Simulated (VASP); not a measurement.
Computed with LDA (Ceperley-Alder, Perdew-Zunger), VASP's LDA PAW potentials (set 64) (plane waves; VASP).

VASP input:

### POSCAR
```
CeB6
1
    4.0587299404    -0.0000000000    -0.0000000000
    0.0000000000     4.0587299404    -0.0000000000
   -0.0000000000    -0.0000000000     4.0587299404
Ce B
1 6
Direct
  0.5000000000   0.5000000000   0.5000000000
  0.0000000000   0.0000000000   0.6988069740
  0.0000000000   0.0000000000   0.3011930260
  0.6988069740   0.0000000000   0.0000000000
  0.3011930260   0.0000000000   1.0000000000
  0.0000000000   0.6988069740   0.0000000000
  0.0000000000   0.3011930260   1.0000000000
```

File KPOINTS:
```
Regular mesh
0
gamma
 7 7 7
0 0 0
```

**INCAR**
```
# general
SYSTEM   =  CeB6
PREC     =  Accurate
ENCUT    =  520
LREAL    =  .FALSE.
LASPH    =  .TRUE.

# electronic loop
EDIFF    =  1E-6   # SCF stop (eV)
NELM     =  100
ALGO     =  Normal   # blocked Davidson
LMAXMIX  =  6

# smearing
ISMEAR   =  1   # Methfessel-Paxton
SIGMA    =  0.1   # width (eV)

# spin
ISPIN    =  2

# ions
IBRION   =  2   # conjugate gradients
NSW      =  60   # most ionic steps
ISIF     =  3   # ions, shape and volume
EDIFFG   =  -0.02   # ionic stop

# output
LWAVE    =  .FALSE.
LCHARG   =  .FALSE.
LORBIT   =  10
```

POTCAR, in this order: Ce B (LDA.64 set). Program: vasp_std. The INCAR's line for the spin-polarised start is left out here.

Output

### OSZICAR
```
       N       E                     dE             d eps       ncg     rms          rms(c)
DAV:   1     0.208254867418E+03    0.20825E+03   -0.12794E+04  1520   0.165E+03
DAV:   2    -0.321725022889E+02   -0.24043E+03   -0.22549E+03  2094   0.304E+02
DAV:   3    -0.612045281560E+02   -0.29032E+02   -0.26044E+02  1767   0.129E+02
DAV:   4    -0.625577720841E+02   -0.13532E+01   -0.13250E+01  2718   0.231E+01
DAV:   5    -0.626091202990E+02   -0.51348E-01   -0.51374E-01  2174   0.380E+00    0.365E+02
DAV:   6    -0.615796824442E+02    0.10294E+01   -0.12096E+02  1902   0.420E+01    0.112E+02
DAV:   7    -0.990637915301E+02   -0.37484E+02   -0.13785E+03  2057   0.391E+02    0.693E+02
DAV:   8    -0.136000830526E+03   -0.36937E+02   -0.10218E+03  2746   0.152E+02    0.625E+03
DAV:   9    -0.517228020891E+02    0.84278E+02   -0.72677E+02  2525   0.190E+02    0.467E+02
DAV:  10    -0.553015768002E+02   -0.35788E+01   -0.48580E+01  1900   0.425E+01    0.331E+02
DAV:  11    -0.640570207075E+02   -0.87554E+01   -0.84082E+01  2073   0.360E+01    0.218E+02
DAV:  12    -0.562776624586E+02    0.77794E+01   -0.44879E+01  2283   0.352E+01    0.281E+02
DAV:  13    -0.581676243149E+02   -0.18900E+01   -0.39406E+00  2377   0.101E+01    0.307E+02
DAV:  14    -0.559923534982E+02    0.21753E+01   -0.51655E+00  2147   0.136E+01    0.369E+02
DAV:  15    -0.565192289787E+02   -0.52688E+00   -0.71626E+00  2161   0.121E+01    0.555E+02
DAV:  16    -0.534953787870E+02    0.30239E+01   -0.13090E+01  2451   0.185E+01    0.611E+02
DAV:  17    -0.565560902335E+02   -0.30607E+01   -0.46899E+00  2063   0.135E+01    0.493E+02
DAV:  18    -0.716610656214E+02   -0.15105E+02   -0.50577E+01  2125   0.314E+01    0.959E+02
DAV:  19    -0.661012048721E+02    0.55599E+01   -0.21046E+00  2423   0.169E+01    0.494E+02
DAV:  20    -0.583848789937E+02    0.77163E+01   -0.56407E+00  2407   0.161E+01    0.422E+02
DAV:  21    -0.619283789224E+02   -0.35435E+01   -0.22722E+00  2172   0.818E+00    0.458E+02
DAV:  22    -0.544054692621E+02    0.75229E+01   -0.22408E+01  2286   0.235E+01    0.440E+02
DAV:  23    -0.541310907932E+02    0.27438E+00   -0.75193E-01  2793   0.528E+00    0.473E+02
DAV:  24    -0.552328996312E+02   -0.11018E+01   -0.39182E-01  2194   0.464E+00    0.418E+02
DAV:  25    -0.552443723616E+02   -0.11473E-01   -0.21300E+00  2465   0.762E+00    0.408E+02
DAV:  26    -0.551395311174E+02    0.10484E+00   -0.13865E+00  2310   0.557E+00    0.364E+02
DAV:  27    -0.552593123715E+02   -0.11978E+00   -0.14741E+00  2437   0.598E+00    0.285E+02
DAV:  28    -0.566871579266E+02   -0.14278E+01   -0.55072E+00  2237   0.135E+01    0.293E+02
DAV:  29    -0.566934370616E+02   -0.62791E-02   -0.12053E-01  2523   0.231E+00    0.294E+02
DAV:  30    -0.566458579081E+02    0.47579E-01   -0.15456E-02  2112   0.505E-01    0.291E+02
DAV:  31    -0.567235455169E+02   -0.77688E-01   -0.98737E-03  2355   0.794E-01    0.271E+02
DAV:  32    -0.574598009918E+02   -0.73626E+00   -0.26034E-01  2096   0.350E+00    0.265E+02
DAV:  33    -0.585789445048E+02   -0.11191E+01   -0.37233E-01  2100   0.507E+00    0.189E+02
DAV:  34    -0.594570878085E+02   -0.87814E+00   -0.24010E-01  2655   0.341E+00    0.182E+02
DAV:  35    -0.585553528580E+02    0.90173E+00   -0.23762E-01  2092   0.360E+00    0.154E+02
DAV:  36    -0.574054023170E+02    0.11500E+01   -0.47191E-01  2062   0.493E+00    0.140E+02
DAV:  37    -0.574863779971E+02   -0.80976E-01   -0.23898E-02  2604   0.108E+00    0.136E+02
DAV:  38    -0.574571506977E+02    0.29227E-01   -0.16317E-03  2169   0.285E-01    0.133E+02
DAV:  39    -0.566440619401E+02    0.81309E+00   -0.29590E-01  2060   0.412E+00    0.959E+01
DAV:  40    -0.561356687513E+02    0.50839E+00   -0.26771E-01  2647   0.342E+00    0.642E+01
DAV:  41    -0.556813206799E+02    0.45435E+00   -0.39323E-01  2244   0.381E+00    0.411E+01
DAV:  42    -0.553999390671E+02    0.28138E+00   -0.42197E-01  2536   0.362E+00    0.236E+01
DAV:  43    -0.552189040936E+02    0.18103E+00   -0.53742E-01  2229   0.385E+00    0.149E+01
DAV:  44    -0.551921490867E+02    0.26755E-01   -0.77996E-02  2728   0.144E+00    0.170E+01
DAV:  45    -0.551899384039E+02    0.22107E-02   -0.27799E-03  2192   0.375E-01    0.143E+01
DAV:  46    -0.551858708404E+02    0.40676E-02   -0.30689E-03  2164   0.384E-01    0.112E+01
DAV:  47    -0.551764187661E+02    0.94521E-02   -0.40605E-02  2130   0.106E+00    0.817E+00
DAV:  48    -0.551760256052E+02    0.39316E-03   -0.11953E-02  2795   0.558E-01    0.597E+00
DAV:  49    -0.551765898210E+02   -0.56422E-03   -0.21796E-03  2223   0.283E-01    0.319E+00
DAV:  50    -0.551772632925E+02   -0.67347E-03   -0.11400E-03  2272   0.202E-01    0.192E+00
DAV:  51    -0.551769543509E+02    0.30894E-03   -0.17060E-04  2155   0.105E-01    0.212E+00
DAV:  52    -0.551766354849E+02    0.31887E-03   -0.19020E-04  2226   0.882E-02    0.196E+00
DAV:  53    -0.551764444315E+02    0.19105E-03   -0.12133E-04  2271   0.650E-02    0.159E+00
DAV:  54    -0.551762315878E+02    0.21284E-03   -0.22331E-04  2281   0.812E-02    0.120E+00
DAV:  55    -0.551760244838E+02    0.20710E-03   -0.43212E-04  2312   0.109E-01    0.712E-01
DAV:  56    -0.551759019183E+02    0.12257E-03   -0.49808E-04  2593   0.116E-01    0.414E-01
DAV:  57    -0.551758934247E+02    0.84937E-05   -0.40006E-05  2438   0.342E-02    0.166E-01
DAV:  58    -0.551758899756E+02    0.34491E-05   -0.17051E-05  2229   0.224E-02    0.204E-01
DAV:  59    -0.551758909656E+02   -0.99006E-06   -0.17297E-06  1558   0.900E-03
   1 F= -.55175891E+02 E0= -.55175077E+02  d E =-.551759E+02  mag=    -0.4604
       N       E                     dE             d eps       ncg     rms          rms(c)
DAV:   1    -0.551754524299E+02    0.43755E-03   -0.15367E-01  1601   0.241E+00    0.934E-01
DAV:   2    -0.551752869974E+02    0.16543E-03   -0.17679E-02  2082   0.941E-01    0.428E+00
DAV:   3    -0.551762757234E+02   -0.98873E-03   -0.20566E-03  2341   0.247E-01    0.602E+00
DAV:   4    -0.551747126424E+02    0.15631E-02   -0.51012E-03  2137   0.401E-01    0.124E+00
DAV:   5    -0.551743758208E+02    0.33682E-03   -0.30761E-03  2235   0.299E-01    0.138E+00
DAV:   6    -0.551743821135E+02   -0.62927E-05   -0.55593E-05  2432   0.440E-02    0.113E+00
DAV:   7    -0.551743875454E+02   -0.54318E-05   -0.26800E-05  2290   0.265E-02    0.107E+00
DAV:   8    -0.551743785194E+02    0.90259E-05   -0.26399E-05  2178   0.291E-02    0.435E-01
DAV:   9    -0.551743758776E+02    0.26418E-05   -0.21512E-05  2795   0.254E-02    0.924E-02
DAV:  10    -0.551743760309E+02   -0.15322E-06   -0.49549E-07   971   0.585E-03
   2 F= -.55174376E+02 E0= -.55173600E+02  d E =0.151493E-02  mag=    -0.4593
       N       E                     dE             d eps       ncg     rms          rms(c)
DAV:   1    -0.551766643699E+02   -0.22885E-02   -0.81913E-02  1598   0.176E+00    0.662E-01
DAV:   2    -0.551765263720E+02    0.13800E-03   -0.80407E-03  2055   0.649E-01    0.273E+00
DAV:   3    -0.551769653474E+02   -0.43898E-03   -0.95310E-04  2303   0.169E-01    0.388E+00
DAV:   4    -0.551763096509E+02    0.65570E-03   -0.20365E-03  2106   0.256E-01    0.816E-01
DAV:   5    -0.551761264995E+02    0.18315E-03   -0.16730E-03  2216   0.223E-01    0.106E+00
DAV:   6    -0.551761299044E+02   -0.34050E-05   -0.32634E-05  2498   0.334E-02    0.913E-01
DAV:   7    -0.551761313935E+02   -0.14890E-05   -0.60976E-06  1972   0.130E-02    0.917E-01
DAV:   8    -0.551761303199E+02    0.10736E-05   -0.72755E-07  1196   0.644E-03    0.704E-01
DAV:   9    -0.551761258427E+02    0.44772E-05   -0.33129E-05  2224   0.314E-02    0.530E-02
DAV:  10    -0.551761259128E+02   -0.70063E-07   -0.77238E-07  1047   0.689E-03
   3 F= -.55176126E+02 E0= -.55175318E+02  d E =-.234947E-03  mag=    -0.4611
```

OUTCAR:
```
------------------------ aborting loop because EDIFF is reached ----------------------------------------
  FORCE on cell =-STRESS in cart. coord.  units (eV):
  Direction    XX          YY          ZZ          XY          YZ          ZX
  --------------------------------------------------------------------------------------
  Total       -0.0473322     -0.0473322     -0.0473322      0.0000000     -0.0000000      0.0000000
  in kB       -1.1338962     -1.1338962     -1.1338962      0.0000000     -0.0000000      0.0000000
  external PRESSURE =      -1.1338962 kB  Pullay stress =       0.0000000 kB
  volume of cell :       66.88
      direct lattice vectors                 reciprocal lattice vectors
     4.059115479  0.000000000  0.000000000     0.246359091 -0.000000000  0.000000000
     0.000000000  4.059115479  0.000000000    -0.000000000  0.246359091 -0.000000000
    -0.000000000  0.000000000  4.059115479    -0.000000000 -0.000000000  0.246359091
  FREE ENERGIE OF THE ION-ELECTRON SYSTEM (eV)
  ---------------------------------------------------
  free  energy   TOTEN  =       -55.1761259128 eV

  energy  without entropy=      -55.1737017831  energy(sigma->0) =      -55.17531787

 total charge

# of ion       s       p       d       f       tot
--------------------------------------------------
    1        2.013   5.714   0.711   1.191   9.629
    2        0.707   1.435   0.000   0.000   2.142
    3        0.707   1.435   0.000   0.000   2.142
    4        0.707   1.435   0.000   0.000   2.142
    5        0.707   1.435   0.000   0.000   2.142
    6        0.707   1.435   0.000   0.000   2.142
    7        0.707   1.435   0.000   0.000   2.142
--------------------------------------------------
tot          6.255  14.322   0.711   1.191  22.479

 magnetization (x)

# of ion       s       p       d       f       tot
--------------------------------------------------
    1        0.001  -0.000  -0.007  -0.412  -0.419
    2        0.000   0.000   0.000   0.000   0.000
    3        0.000   0.000   0.000   0.000   0.000
    4        0.000   0.000   0.000   0.000   0.000
    5        0.000   0.000   0.000   0.000   0.000
    6        0.000   0.000   0.000   0.000   0.000
    7        0.000   0.000   0.000   0.000   0.000
--------------------------------------------------
tot          0.003   0.000  -0.007  -0.412  -0.416

 reached required accuracy - stopping structural energy minimisation
```
(Selected blocks of OUTCAR.)

**CONTCAR**
```
CeB6
   1.00000000000000
     4.0591154793183959    0.0000000000000000    0.0000000000000000
     0.0000000000000000    4.0591154793183959    0.0000000000000000
    -0.0000000000000000    0.0000000000000000    4.0591154793183959
  Ce              B
     1     6
Direct
     0.5000000000000000    0.5000000000000000    0.5000000000000000
     0.0000000000000000    0.0000000000000000    0.6985558918604111
     0.0000000000000000    0.0000000000000000    0.3014441081395889
     0.6985558918604111    0.0000000000000000    0.0000000000000000
     0.3014441081395889    0.0000000000000000    0.0000000000000000
     0.0000000000000000    0.6985558918604111    0.0000000000000000
     0.0000000000000000    0.3014441081395889    0.0000000000000000
```

**OUTCAR**
```
 val. band max:        8.2026117687   @ k =   0.4286   0.4286   0.1429

 cond. band min:       8.2197762608   @ k =   0.2857   0.2857   0.2857


 Fermi energy:         8.2057059041

 spin component 1

 k-point     1 :       0.0000    0.0000    0.0000
  band No.  band energies     occupation
      1     -26.2960      1.00000
      2      -9.2132      1.00000
      3      -9.2132      1.00000
      4      -9.2132      1.00000
      5      -7.4640      1.00000
      6       0.1163      1.00000
      7       0.7162      1.00000
      8       0.7162      1.00000
      9       0.7162      1.00000
     10       1.3602      1.00000
     11       1.3602      1.00000
     12       6.4579      1.00000
     13       6.4579      1.00000
     14       6.4579      1.00000
     15       7.8600      1.00001
     16       7.8600      1.00001
     17       7.8600      1.00001
     18       8.6511     -0.00000
     19       8.8902     -0.00000

 k-point     2 :       0.1429    0.0000    0.0000
  band No.  band energies     occupation
      1     -26.2914      1.00000
      2      -9.3942      1.00000
      3      -9.1975      1.00000
      4      -9.1975      1.00000
      5      -7.2701      1.00000
      6      -0.7252      1.00000
      7       0.7035      1.00000
      8       0.7035      1.00000
      9       0.7984      1.00000
     10       1.4490      1.00000
     11       2.4155      1.00000
     12       5.8811      1.00000
     13       5.8811      1.00000
     14       6.5096      1.00000
     15       7.4097      1.00000
     16       8.2742      0.04537
     17       8.2742      0.04537
     18       8.7123     -0.00000
     19       8.8048     -0.00000

 k-point     3 :       0.2857    0.0000    0.0000
  band No.  band energies     occupation
      1     -26.2806      1.00000
      2      -9.7212      1.00000
      3      -9.1617      1.00000
      4      -9.1617      1.00000
      5      -6.8892      1.00000
...
```

The run starts from a moment of -0.93 μB on Ce and zero on B, which sets the moment's sign. With one Ce per cell only ferromagnetic order is possible; the antiferromagnetic order that CeB6 takes at low temperature isn't tried. The Ce 4f electron is treated without a Hubbard U or spin–orbit coupling.

The structure comes from a computed database's CeB6 entry (Pm-3m); how it stands against other phases isn't given here. This run relaxes it. Symmetry was kept, so distortions that lower it aren't found. The start is the result of an earlier pass.
